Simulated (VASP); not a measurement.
# YSi2Os2 (I4/mmm) in VASP: single point with r2SCAN

Aim: the single point of YSi2Os2 with r2SCAN.

All numbers are computed with VASP 6.6.1; they aren't measurements. Logs are shortened: lines on timing, memory, paths and dates and some standing lists are left out, and cuts for length are marked.

## Step 1: The cell of the first run

It takes space group I4/mmm (No. 139, tetragonal). Conventional cell: a = 4.168 Å, b = 4.168 Å, c = 9.607 Å, α = 90.00°, β = 90.00°, γ = 90.00°. Y (site symmetry 4/mmm) has 8 Os at 3.18 Å and 10 Si at 3.20 to 3.55 Å and 4 Y at 4.17 Å within 4.2 Å. Si (site symmetry 4mm) has 4 Os at 2.38 Å and 1 Si at 2.50 Å and 4 Y at 3.20 Å within 3.3 Å. Os (site symmetry -4m2) has 4 Si at 2.38 Å and 4 Os at 2.95 Å and 4 Y at 3.18 Å within 3.2 Å.

## Step 2: Single point, r2SCAN

POSCAR reads:

```
YSi2Os2
1.0
    0.0000000000      4.1683867662     -0.0000002088
    4.1683867662      0.0000000000     -0.0000002088
    2.0841931425      2.0841931425     -4.8036349009
Y Si Os
1 2 2
Direct
    0.0000000000      0.0000000000      0.0000000000
    0.3699700560      0.3699700560      0.2600598880
    0.6300299440      0.6300299440      0.7399401120
    0.7500000000      0.2500000000      0.5000000000
    0.2500000000      0.7500000000      0.5000000000
```

INCAR.step1 reads:

```
PREC     = Accurate       # precision mode
ENCUT    = 550            # plane-wave cutoff, eV
ISMEAR   = -1             # smearing method
SIGMA    = 0.1            # smearing width, eV
LREAL    = F              # projectors in reciprocal space
LASPH    = T              # aspherical terms in the spheres
NELM     = 120            # most SCF steps
NBANDS   = 34             # bands
GGA      = PE             # functional
ALGO     = Normal         # electronic algorithm
EDIFF    = 1E-5           # SCF threshold, eV
LWAVE    = T              # write WAVECAR
LCHARG   = F              # write CHGCAR
GGA_COMPAT= F
```

INCAR.step2 reads:

```
PREC     = Accurate       # precision mode
ENCUT    = 550            # plane-wave cutoff, eV
EDIFF    = 1E-6           # SCF threshold, eV
ISMEAR   = -1             # smearing method
SIGMA    = 0.1            # smearing width, eV
LREAL    = F              # projectors in reciprocal space
LASPH    = T              # aspherical terms in the spheres
NELM     = 120            # most SCF steps
ALGO     = Normal         # electronic algorithm
ISIF     = 2              # what is computed and relaxed
LWAVE    = F              # write WAVECAR
LCHARG   = F              # write CHGCAR
METAGGA  = R2SCAN         # meta-GGA
LMIXTAU  = T            
NBANDS   = 34             # bands
ISTART   = 1            
GGA_COMPAT= F
```

KPOINTS reads:

```
Automatic mesh
0
Gamma
  7 7 7
```

Potentials or basis: VASP PAW PBE potentials, release 64 (Y_sv, Si, Os_sv_GW).

The run is started by

```bash
$ cat potpaw_PBE.64/Y_sv/POTCAR potpaw_PBE.64/Si/POTCAR potpaw_PBE.64/Os_sv_GW/POTCAR > POTCAR
$ cp INCAR.step1 INCAR
$ mpirun -np 1 vasp_std > vasp.out
$ cp INCAR.step2 INCAR
$ mpirun -np 1 vasp_std > vasp.out
```

OUTCAR:

```text
PREC = Accurate
   ENCUT = 550
   EDIFF = 1E-6
   ISMEAR = -1
   LREAL = F
   LASPH = T
   NELM = 120
   ISIF = 2
   METAGGA = R2SCAN
   ISTART = 1

 ion  position               nearest neighbor table
   1  0.000  0.000  0.000-   4 3.18   5 3.18   4 3.18   5 3.18   4 3.18   5 3.18   4 3.18   5 3.18
                             3 3.20   2 3.20   3 3.20   2 3.20   3 3.20   2 3.20   3 3.20   2 3.20
   2  0.370  0.370  0.260-   5 2.38   4 2.38   4 2.38   5 2.38   3 2.50   1 3.20   1 3.20   1 3.20
                             1 3.20   1 3.55
   3  0.630  0.630  0.740-   5 2.38   4 2.38   4 2.38   5 2.38   2 2.50   1 3.20   1 3.20   1 3.20
                             1 3.20   1 3.55
   4  0.750  0.250  0.500-   2 2.38   3 2.38   3 2.38   2 2.38   5 2.95   5 2.95   5 2.95   5 2.95
                             1 3.18   1 3.18   1 3.18   1 3.18
   5  0.250  0.750  0.500-   2 2.38   3 2.38   3 2.38   2 2.38   4 2.95   4 2.95   4 2.95   4 2.95
                             1 3.18   1 3.18   1 3.18   1 3.18

  LATTYP: Found a body centered tetragonal cell.
 ALAT       =     4.1683867662
 C/A-ratio  =     2.3047931785

  Lattice vectors:

 A1 = (  -2.0841931425,   2.0841936237,   4.8036346921)
 A2 = (   2.0841936237,  -2.0841931425,   4.8036346921)
 A3 = (   2.0841931425,   2.0841931425,  -4.8036349009)

Analysis of symmetry for initial positions (statically):
=====================================================================
 Subroutine PRICEL returns:
 Original cell was already a primitive cell.

 Routine SETGRP: Setting up the symmetry group for a
 body centered tetragonal supercell.

 Subroutine GETGRP returns: Found 16 space group operations
 (whereof 16 operations were pure point group operations)
 out of a pool of 16 trial point group operations.

The static configuration has the point symmetry D_4h.

Analysis of symmetry for dynamics (positions and initial velocities):
=====================================================================
 Subroutine PRICEL returns:
 Original cell was already a primitive cell.

 Routine SETGRP: Setting up the symmetry group for a
 body centered tetragonal supercell.

 Subroutine GETGRP returns: Found 16 space group operations
 (whereof 16 operations were pure point group operations)
 out of a pool of 16 trial point group operations.

The dynamic configuration has the point symmetry D_4h.

 Subroutine INISYM returns: Found 16 space group operations
 (whereof 16 operations are pure point group operations),
 and found     1 'primitive' translations

----------------------------------------------------------------------------------------

                                     Primitive cell

  volume of cell :      83.4653

  direct lattice vectors                    reciprocal lattice vectors
     0.000000000  4.168386766 -0.000000209     0.000000005  0.239900968  0.104087836
     4.168386766  0.000000000 -0.000000209     0.239900968  0.000000005  0.104087836
     2.084193143  2.084193143 -4.803634901    -0.000000010 -0.000000010 -0.208175697

  length of vectors
     4.168386766  4.168386766  5.635834488     0.261508609  0.261508609  0.208175697

  position of ions in fractional coordinates (direct lattice)
     0.000000000  0.000000000  0.000000000
     0.369970056  0.369970056  0.260059888
     0.630029944  0.630029944  0.739940112
     0.750000000  0.250000000  0.500000000
     0.250000000  0.750000000  0.500000000

  ion indices of the primitive-cell ions
   primitive index   ion index
                 1           1
                 2           2
                 3           3
                 4           4
                 5           5

----------------------------------------------------------------------------------------

 KPOINTS: Automatic mesh

Automatic generation of k-mesh.
 Grid dimensions read from file:
 generate k-points for:    7    7    7

 Generating k-lattice:

  Cartesian coordinates                     Fractional coordinates (reciprocal lattice)
     0.000000001  0.034271567  0.014869691     0.142857143  0.000000000 -0.000000000
     0.034271567  0.000000001  0.014869691     0.000000000  0.142857143 -0.000000000
    -0.000000001 -0.000000001 -0.029739385     0.000000000  0.000000000  0.142857143

  Length of vectors
     0.037358373  0.037358373  0.029739385

  Shift w.r.t. Gamma in fractional coordinates (k-lattice)
     0.000000000  0.000000000  0.000000000

 Subroutine IBZKPT returns following result:
 ===========================================

 Found     40 irreducible k-points:

 Following reciprocal coordinates:
            Coordinates               Weight
  0.000000  0.000000  0.000000      1.000000
  0.142857  0.000000  0.000000      8.000000
  0.285714  0.000000  0.000000      8.000000
  0.428571 -0.000000  0.000000      8.000000
  0.142857  0.142857  0.000000      8.000000
  0.285714  0.142857  0.000000     16.000000
[... 16 lines left out ...]
  0.285714  0.285714  0.142857      8.000000
  0.428571  0.285714  0.142857     16.000000
 [... further k-points ...]
   k-points           NKPTS =     40   k-points in BZ     NKDIM =     40   number of bands    NBANDS=     34
   number of dos      NEDOS =    301   number of ions     NIONS =      5
   total plane-waves  NPLWV =  49152
   dimension x,y,z NGX =    32 NGY =   32 NGZ =   48
   dimension x,y,z NGXF=    64 NGYF=   64 NGZF=   96
   ions per type =               1   2   2
   NGX,Y,Z   is equivalent  to a cutoff of  12.76, 12.76, 14.16 a.u.
   NGXF,Y,Z  is equivalent  to a cutoff of  25.52, 25.52, 28.32 a.u.
 SYSTEM =  unknown system
   PREC   = accura    normal or accurate (medium, high low for compatibility)
   ISTART =      1    job   : 0-new  1-cont  2-samecut
   ICHARG =      0    charge: 1-file 2-atom 10-const
   ISPIN  =      1    spin polarized calculation?
   LNONCOLLINEAR =      F non collinear calculations
   LSORBIT =      F    spin-orbit coupling
   LASPH  =      T    aspherical Exc in radial PAW
   ENCUT  =  550.0 eV  40.42 Ry    6.36 a.u.   7.97  7.97 10.78*2*pi/ulx,y,z
   NELM   =    120;   NELMIN=  2; NELMDL=  0     # of ELM steps
   EDIFF  = 0.1E-05   stopping-criterion for ELM
   LREAL  =      F    real-space projection
   EDIFFG = 0.1E-04   stopping-criterion for IOM
   NSW    =      0    number of steps for IOM
   IBRION =     -1    ionic relax: 0-MD 1-quasi-New 2-CG
   NFREE  =      0    steps in history (QN), initial steepest desc. (CG)
   ISIF   =      2    stress and relaxation
   ISYM   =      2    0-nonsym 1-usesym 2-fastsym
   POTIM  = 0.5000    time-step for ionic-motion
   TEBEG  =    0.0;   TEEND  =   0.0 temperature during run
   PSTRESS=    0.0 pullay stress
   NELECT =      51.0000    total number of electrons
   NUPDOWN=      -1.0000    fix difference up-down
   EMIN   =  10.00;   EMAX   =-10.00  energy-range for DOS
   EFERMI =   0.00;   METHOD = LEGACY
   ISMEAR =    -1;   SIGMA  =   0.10  broadening in eV -4-tet -1-fermi 0-gaus
   EFERMI_NEDOS =   21; number of points for ismear=-14 and -15
   IALGO  =     38    algorithm
   IMIX   =      4    mixing-type and parameters
     AMIX     =   0.40;   BMIX     =  1.00
     AMIX_MAG =   1.60;   BMIX_MAG =  1.00
  volume/ion in A,a.u.               =      16.69       112.65
  Fermi-wavevector in a.u.,A,eV,Ry     =   1.389194  2.625196 26.257338  1.929860
  Thomas-Fermi vector in A             =   2.513248
   LORBIT       =      0    0 simple, 1 ext, 2 COOP (PROOUT), +10 PAW based schemes
   METAGGA = R2SCAN    functional components
   LHFCALC =     F    Hartree Fock is set to
   AEXX    =    0.0000 exact exchange contribution
   IVDW    =     0    specifies the selected vdW correction
   LEPSILON=     F    determine dielectric tensor
   LRPA    =     F    only Hartree local field effects (RPA)
 non-spin polarized calculation
  energy-cutoff  :      550.00
  volume of cell :       83.47
 maximum number of plane-waves:      2464
   NGX = 15   NGY = 15   NGZ = 21

 number of electron      51.0000000 magnetization

 Free energy of the ion-electron system (eV)
  ---------------------------------------------------
  ext. energy  EPLUGINS =         0.00000000
  ---------------------------------------------------
  free energy    TOTEN  =      -150.00161641 eV

  energy without entropy =     -149.92002101  energy(sigma->0) =     -149.96081871

 E-fermi :   8.7645     XC(G=0): -12.8304

 val. band max:        8.7221654994   @ k =  -0.1429   0.0000   0.2857
 cond. band min:       8.7671164225   @ k =   0.1429   0.1429   0.0000
 fundamental gap:      0.0449509231
 Fermi energy:         8.7644501644

 k-point     1 :       0.0000    0.0000    0.0000
  band No.  band energies     occupation
      1     -78.6335      2.00000
      2     -78.6085      2.00000
      3     -37.6562      2.00000
      4     -37.6562      2.00000
      5     -37.4077      2.00000
      6     -37.4077      2.00000
[... 26 lines left out ...]
     33      14.2058      0.00000
     34      14.3190      0.00000

 k-point     2 :       0.1429    0.0000    0.0000
  band No.  band energies     occupation
      1     -78.6322      2.00000
      2     -78.6098      2.00000
      3     -37.6453      2.00000
      4     -37.6440      2.00000
      5     -37.4217      2.00000
      6     -37.4203      2.00000
[... 26 lines left out ...]
     33      14.2733      0.00000
     34      14.7897      0.00000

 k-point     3 :       0.2857    0.0000    0.0000
  band No.  band energies     occupation
      1     -78.6288      2.00000
      2     -78.6133      2.00000
      3     -37.6141      2.00000
      4     -37.6101      2.00000
      5     -37.4594      2.00000
      6     -37.4551      2.00000
[... 26 lines left out ...]
     33      14.8267      0.00000
     34      15.1251      0.00000
[... 704 lines left out ...]
 k-point    23 :       0.2857    0.2857    0.1429
  band No.  band energies     occupation
      1     -78.6258      2.00000
      2     -78.6162      2.00000
      3     -37.6786      2.00000
      4     -37.5836      2.00000
      5     -37.4901      2.00000
      6     -37.3923      2.00000
[... 26 lines left out ...]
     33      14.4208      0.00000
     34      14.5692      0.00000

 k-point    24 :       0.4286    0.2857    0.1429
  band No.  band energies     occupation
      1     -78.6228      2.00000
      2     -78.6193      2.00000
      3     -37.6723      2.00000
      4     -37.6387      2.00000
      5     -37.4360      2.00000
      6     -37.4011      2.00000
[... 26 lines left out ...]
     33      14.6389      0.00000
     34      14.8822      0.00000

 [... further k-points ...]

------------------------ aborting loop because EDIFF is reached ----------------------------------------

  FORCE on cell =-STRESS in cart. coord.  units (eV):
  Direction    XX          YY          ZZ          XY          YZ          ZX
  --------------------------------------------------------------------------------------
  -------------------------------------------------------------------------------------
  Total       -0.3262768     -0.3262768     -0.4018641     -0.0000000     -0.0000000     -0.0000000
  in kB       -6.2631214     -6.2631214     -7.7140743     -0.0000000     -0.0000001     -0.0000001
  external PRESSURE =      -6.7467724 kB  Pullay stress =       0.0000000 kB

 VOLUME and BASIS-vectors are now :
 -----------------------------------------------------------------------------
  energy-cutoff  :      550.00
  volume of cell :       83.47
      direct lattice vectors                 reciprocal lattice vectors
     0.000000000  4.168386766 -0.000000209     0.000000005  0.239900968  0.104087836
     4.168386766  0.000000000 -0.000000209     0.239900968  0.000000005  0.104087836
     2.084193143  2.084193143 -4.803634901    -0.000000010 -0.000000010 -0.208175697

 POSITION                                       TOTAL-FORCE (eV/Angst)
 -----------------------------------------------------------------------------------
      0.00000      0.00000      0.00000        -0.000000      0.000000      0.000000
      2.08419      2.08419     -1.24923         0.000000      0.000000      0.012874
      4.16839      4.16839     -3.55440        -0.000000     -0.000000     -0.012874
      2.08419      4.16839     -2.40182         0.000000     -0.000000      0.000000
      4.16839      2.08419     -2.40182        -0.000000      0.000000     -0.000000
 -----------------------------------------------------------------------------------
    total drift:                               -0.000000     -0.000000     -0.000000

  FREE ENERGIE OF THE ION-ELECTRON SYSTEM (eV)
  ---------------------------------------------------
  free  energy   TOTEN  =      -150.0016164054 eV

  energy  without entropy=     -149.9200210147  energy(sigma->0) =     -149.96081871
```

It took 5.9 min on 1 thread of AMD EPYC 7R43 (Zen 3), shared host; peak memory 0.28 GiB.

What came out:

```
Free energy            : -150.0016 eV
Pressure               : -0.7 GPa
Largest force          : 0.013 eV/Å
Band gap on the k mesh : zero (an odd number of electrons rules out a gap without spin polarisation)
```

Forces on the atoms (eV/Å):
```
Y    0.000  0.000  0.000
Si   0.000  0.000  0.013
Si   0.000  0.000 -0.013
Os   0.000  0.000  0.000
Os   0.000  0.000  0.000
```

Levels at points of the mesh, in eV from the Fermi level:
```tsv
k point	band 22	band 23	band 24	band 25	band 26	band 27	band 28	band 29
(0.00, 0.00, 0.00)	-1.16	-0.80	-0.43	-0.43	-0.19	0.33	2.52	3.38
```

Caveat: the PAW data sets were made with another functional, which shifts forces and pressure a little; spin-orbit coupling is left out, which moves the levels of the heavy elements.
